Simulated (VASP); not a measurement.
PbS (rock salt): the cohesive energy from VASP (plane waves, PAW) at several levels of theory. Atoms are spin-polarised in a large box without symmetry, with the spin fixed by Hund's rule, and may not be in the lowest state of each functional; no zero-point energy is added. Spin-orbit coupling is left out, which shifts such energies by up to tenths of an eV for the heavy elements here.

| level | cohesive energy (eV/atom) | error against measurement |
|---|---|---|
| LDA | 4.41 | +48.1 % |
| PBE | 3.54 | +18.8 % |
| PBEsol | 3.90 | +30.7 % |
| revTPSS | 3.57 | +19.8 % |
| r2SCAN | 3.51 | +17.9 % |

Measured: 2.98 eV/atom at 0 K (as given by CRC Handbook of Chemistry and Physics, Standard Thermodynamic Properties of Chemical Substances; atomisation enthalpy at 298 K (2.968) less the gas atoms' H298-H0 (0.067), plus the solid's thermal (0.061) and zero-point (0.018) energy from a Debye model with theta = 183 K fitted to S(298) = 91.2 J/(mol K); atoms in their measured spin-orbit ground levels; the uncertainty is an estimate of this correction alone).

The cell of the LDA run:

```cif
data_PbS
_chemical_formula_sum 'Pb1 S1'
_space_group_name_H-M_alt 'P 1'
_space_group_IT_number 1
_cell_length_a 4.13527
_cell_length_b 4.13527
_cell_length_c 4.13527
_cell_angle_alpha 60.000
_cell_angle_beta 60.000
_cell_angle_gamma 60.000
loop_
_space_group_symop_operation_xyz
  'x, y, z'
loop_
_atom_site_label
_atom_site_type_symbol
_atom_site_fract_x
_atom_site_fract_y
_atom_site_fract_z
_atom_site_occupancy
Pb1 Pb 0.00000 0.00000 0.00000 1
S1 S 0.50000 0.50000 0.50000 1
```

Only levels that ran to the end are used. Left out are those held back, those with too coarse a band path, GW runs whose mesh misses a band edge, hybrids' fits of cells that aren't cubic and levels without matching references; a question may draw on a part of the rest.
